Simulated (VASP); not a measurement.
# The (1 0 0) face of NbRh: relaxation and electronic structure

Wanted: how the (1 0 0) face of NbRh relaxes, and what it costs to take an electron out. The start is a cell from a database of measured crystal structures.

Program: VASP 6.6.1. Level of theory: PBEsol with D3(BJ); plane waves and PAW (Rh_pv, Nb_sv), in the first sound run; inputs show where later runs differ. Results are calculated unless marked as measured.

### Step 1. The starting structure

The structure is orthorhombic, space group Pmma (No. 51). The conventional cell has a = 4.510 Å, b = 2.813 Å, c = 4.808 Å, α = 90.00°, β = 90.00°, γ = 90.00°. Rh has 8 Nb at 2.74 to 2.83 Å and 4 Rh at 2.80 to 2.81 Å nearest. Nearest to Nb lie 8 Rh at 2.74 to 2.83 Å and 4 Nb at 2.81 to 2.85 Å. Farther neighbours are not listed.

Structure file:

```xyz
4
Lattice="4.5100 0.0000 0.0000 0.0000 2.8130 0.0000 0.0000 0.0000 4.8080" Properties=species:S:1:pos:R:3 pbc="T T T"
Rh    3.3825    1.4065    1.5770
Rh    1.1275    1.4065    3.2310
Nb    3.3825    0.0000    3.9329
Nb    1.1275    0.0000    0.8751
```

### Step 2. The bulk reference

The surface energy counts from the bulk crystal, run with the slab's cutoff and functional on a dense mesh.

INCAR reads:

```
SYSTEM = NbRh
PREC = Normal
ENCUT = 300
EDIFF = 1E-05
NELM = 120
ISMEAR = 1
SIGMA = 0.05
LREAL = .FALSE.
ALGO = Fast
GGA = PS
IVDW = 12
NBANDS = 34
LORBIT = 11
LWAVE = .FALSE.
LCHARG = .FALSE.
KPAR = 2
```

POSCAR reads:

```
NbRh
1.0
    4.5100000000      0.0000000000      0.0000000000
    0.0000000000      2.8130000000      0.0000000000
    0.0000000000      0.0000000000      4.8080000000
Rh Nb
2 2
Direct
    0.7500000000      0.5000000000      0.3280000000
    0.2500000000      0.5000000000      0.6720000000
    0.7500000000      0.0000000000      0.8180000000
    0.2500000000      0.0000000000      0.1820000000
```

KPOINTS reads:

```
Automatic mesh
0
Gamma
7 12 7
0 0 0
```

PAW data sets: Rh_pv and Nb_sv (PBE family, release 64).

Started as:

```bash
$ mpirun -np 2 vasp_std
```

The program printed:

```text
[banner, memory and clock lines left out]
running    2 mpi-ranks, on    1 nodes
 distrk:  each k-point on    1 cores,    2 groups
 distr:  one band on    1 cores,    1 groups

 POSCAR found type information on POSCAR RhNb
 POSCAR found :  2 types and       4 ions
|                                                                             |
|               ----> ADVICE to this user running VASP <----                  |
|                                                                             |
|     You enforced a specific xc type in the INCAR file but a different       |
|     [... a line on the potential file left out ...]
|     I HOPE YOU KNOW WHAT YOU ARE DOING!                                     |
|                                                                             |

 LDA part: xc-table for (Slater+PW92), standard interpolation
 POSCAR, INCAR and KPOINTS ok, starting setup
 FFT: planning ... GRIDC
 FFT: planning ... GRID_SOFT
 FFT: planning ... GRID
 WAVECAR not read
 entering main loop
       N       E                     dE             d eps       ncg     rms          rms(c)
DAV:   1     0.507530712861E+03    0.50753E+03   -0.25754E+04  8072   0.126E+03
DAV:   2    -0.993010783603E+01   -0.51746E+03   -0.50892E+03  8660   0.497E+02
DAV:   3    -0.407069485460E+02   -0.30777E+02   -0.30099E+02 13854   0.992E+01
DAV:   4    -0.419791713298E+02   -0.12722E+01   -0.12617E+01 10178   0.168E+01
DAV:   5    -0.420462900861E+02   -0.67119E-01   -0.66912E-01 12820   0.399E+00    0.172E+01
RMM:   6    -0.398633270296E+02    0.21830E+01   -0.45433E+00  7984   0.157E+01    0.496E+00
RMM:   7    -0.397897217748E+02    0.73605E-01   -0.31379E+00 10052   0.727E+00    0.295E+00
RMM:   8    -0.396866876954E+02    0.10303E+00   -0.57537E-01  9967   0.412E+00    0.127E+00
RMM:   9    -0.396885288189E+02   -0.18411E-02   -0.12862E-01 11273   0.197E+00    0.811E-01
RMM:  10    -0.396901309448E+02   -0.16021E-02   -0.39701E-02 11527   0.113E+00    0.161E-01
WARNING in EDDRMM: call to ZHEGV failed, returncode =   6  3     31
RMM:  11    -0.396914772716E+02   -0.13463E-02   -0.14115E-02 12803   0.487E-01    0.800E-02
WARNING in EDDRMM: call to ZHEGV failed, returncode =   6  3     15
RMM:  12    -0.396917049171E+02   -0.22765E-03   -0.34092E-03 12367   0.279E-01    0.269E-02
WARNING in EDDRMM: call to ZHEGV failed, returncode =   8  4     15
RMM:  13    -0.396918671815E+02   -0.16226E-03   -0.18779E-03 12821   0.153E-01    0.152E-02
RMM:  14    -0.396919349876E+02   -0.67806E-04   -0.72942E-04 11320   0.941E-02    0.130E-02
RMM:  15    -0.396919719309E+02   -0.36943E-04   -0.37291E-04 10343   0.644E-02    0.854E-03
RMM:  16    -0.396919887749E+02   -0.16844E-04   -0.17543E-04  9430   0.483E-02    0.729E-03
RMM:  17    -0.396919972658E+02   -0.84909E-05   -0.93249E-05  8659   0.394E-02
   1 F= -.42520579E+02 E0= -.42520599E+02  d E =0.605262E-04
```

The job ended after 42 s (2 MPI ranks of AMD EPYC 7R43, shared host; peak memory 0.31 GiB).

Lines that name or quote the potential files are left out of all logs, and their timing lines are given in words.

OUTCAR, selected parts (step 2):

```text
ion  position               nearest neighbor table
   1  0.750  0.500  0.328-   3 2.74   3 2.74   4 2.75   4 2.75   4 2.75   4 2.75   2 2.80   2 2.80
                             3 2.83   3 2.83
   2  0.250  0.500  0.672-   4 2.74   4 2.74   3 2.75   3 2.75   3 2.75   3 2.75   1 2.80   1 2.80
                             4 2.83   4 2.83
   3  0.750  0.000  0.818-   1 2.74   1 2.74   2 2.75   2 2.75   2 2.75   2 2.75   1 2.83   1 2.83
                             4 2.85   4 2.85
   4  0.250  0.000  0.182-   2 2.74   2 2.74   1 2.75   1 2.75   1 2.75   1 2.75   2 2.83   2 2.83
                             3 2.85   3 2.85

  LATTYP: Found a simple orthorhombic cell.
 ALAT       =     2.8130000000
 B/A-ratio  =     1.6032705297
 C/A-ratio  =     1.7092072520

 Subroutine GETGRP returns: Found  8 space group operations
 (whereof  4 operations were pure point group operations)

The static configuration has the point symmetry C_2h.
 The point group associated with its full space group is D_2h.

 Found    112 irreducible k-points:

   k-points           NKPTS =    112   k-points in BZ     NKDIM =    112   number of bands    NBANDS=     34

   dimension x,y,z NGX =    20 NGY =   12 NGZ =   20
   dimension x,y,z NGXF=    40 NGYF=   24 NGZF=   40

   ENCUT  =  300.0 eV  22.05 Ry    4.70 a.u.   6.37  3.97  6.79*2*pi/ulx,y,z

   NELECT =      56.0000    total number of electrons

 k-points in reciprocal lattice and weights: Automatic mesh
   0.00000000  0.00000000  0.00000000       0.002
   0.14285714  0.00000000  0.00000000       0.003
   0.28571429  0.00000000  0.00000000       0.003
   0.42857143  0.00000000  0.00000000       0.003
   0.00000000  0.08333333  0.00000000       0.003
   0.14285714  0.08333333  0.00000000       0.007
   0.28571429  0.08333333  0.00000000       0.007
   0.42857143  0.08333333  0.00000000       0.007
   0.00000000  0.16666667  0.00000000       0.003
[...]
0.28571429  0.50000000  0.42857143       0.007
   0.42857143  0.50000000  0.42857143       0.007

 average (electrostatic) potential at core
       1 -70.0316       2 -70.0316       3 -76.0869       4 -76.0869

 E-fermi :  12.1379

 k-point     1 :       0.0000    0.0000    0.0000
  band No.  band energies     occupation
    ...
     25      10.5828      2.00000
     26      10.9014      2.00000
     27      11.5323      2.00000
     28      12.0110      2.00195
     29      12.0205      2.00444
     30      12.4288     -0.00000
     31      13.6010      0.00000
     32      15.1894      0.00000
     33      15.5610      0.00000
     34      15.9596      0.00000

 k-point     2 :       0.1429    0.0000    0.0000
  band No.  band energies     occupation
    ...
     24      10.4746      2.00000
     25      10.5582      2.00000
     26      11.0277      2.00000
     27      11.4766      2.00000
     28      11.7156      2.00000
     29      12.6549     -0.00000
     30      12.7133     -0.00000
     31      13.1006     -0.00000
     32      15.2432      0.00000
     33      15.4544      0.00000
    ...

 k-point     3 :       0.2857    0.0000    0.0000
  band No.  band energies     occupation
    ...
     24      10.4438      2.00000
     25      10.8434      2.00000
     26      11.0600      2.00000
     27      11.2198      2.00000
     28      11.2379      2.00000
     29      12.3042     -0.00003
     30      13.2170      0.00000
     31      13.5625      0.00000
     32      15.1377      0.00000
     33      15.2119      0.00000
    ...

 Edisp (eV)   -2.82858

  Total      -3.14185    -3.60966    -1.06384     0.00000     0.00000    -0.00000
  in kB     -82.52489   -94.81269   -27.94309     0.00000     0.00000    -0.00000
  external pressure =      -68.43 kB  Pullay stress =        0.00 kB

  energy-cutoff  :      300.00
  volume of cell :       61.00
      direct lattice vectors                 reciprocal lattice vectors
     4.510000000  0.000000000  0.000000000     0.221729490  0.000000000  0.000000000
     0.000000000  2.813000000  0.000000000     0.000000000  0.355492357  0.000000000
     0.000000000  0.000000000  4.808000000     0.000000000  0.000000000  0.207986689

 POSITION                                       TOTAL-FORCE (eV/Angst)
 -----------------------------------------------------------------------------------
      3.38250      1.40650      1.57702        -0.000000     -0.000000     -0.701830
      1.12750      1.40650      3.23098         0.000000      0.000000      0.701830
      3.38250      0.00000      3.93294         0.000000     -0.000000     -0.418115
      1.12750      0.00000      0.87506         0.000000     -0.000000      0.418115
 -----------------------------------------------------------------------------------
    total drift:                                0.000000     -0.000000     -0.000000

  FREE ENERGIE OF THE ION-ELECTRON SYSTEM (eV)
  ---------------------------------------------------
  free  energy   TOTEN  =       -42.5205791287 eV

  energy  without entropy=      -42.5206396549  energy(sigma->0) =      -42.52059930

 total charge
# of ion       s       p       d       tot
------------------------------------------
    1        0.459   6.312   7.149  13.921
    2        0.459   6.312   7.149  13.921
    3        2.216   6.014   2.467  10.698
    4        2.216   6.014   2.467  10.698
--------------------------------------------------
tot          5.352  24.652  19.233  49.237

[... 3 further parts left out ...]
```

The PAW data sets were made with PBE, which is usual practice but a small mismatch for other functionals. Dispersion corrections of this kind ignore metallic screening and tend to overbind metals.

This step gave:

| Item | Value |
| --- | --- |
| electronic cycles | 17 |
| electrons | 56 |
| free energy (TOTEN) | -42.52 eV |
| Fermi energy | 12.14 eV |
| labelled metallic, from the levels on this mesh | yes |

Force by atom:

```
atom  x (eV/Å)  y (eV/Å)  z (eV/Å)   size
 Rh1     0.000     0.000    -0.702  0.702
 Rh2     0.000     0.000     0.702  0.702
 Nb3     0.000     0.000    -0.418  0.418
 Nb4     0.000     0.000     0.418  0.418
```

The bulk cell was not relaxed and keeps forces of up to 0.70 eV/Å. A relaxed slab gains this strain too, so surface energies counted from it come out too low.

Energy at zero smearing: -42.52060 eV.

[end of part 1 of 6]

[Lines on the potential files, build, host, timing and source positions are cut from VASP's logs without a mark.]

[Logs are printed without paths, hosts, clocks, repeated set-up lines and the standing remarks that a program may print on its own settings, such as how far it seeks lower states.]

[Hosts, paths, dates, database ids (printed as entryN), source tags and the programs' standing remarks are cut or masked in the printed files.]

[In band tables of VASP the shares of atoms and orbitals are scaled to a sum of 1 inside the atoms' spheres.]

[Runs that stopped without an error message from VASP are left out.]
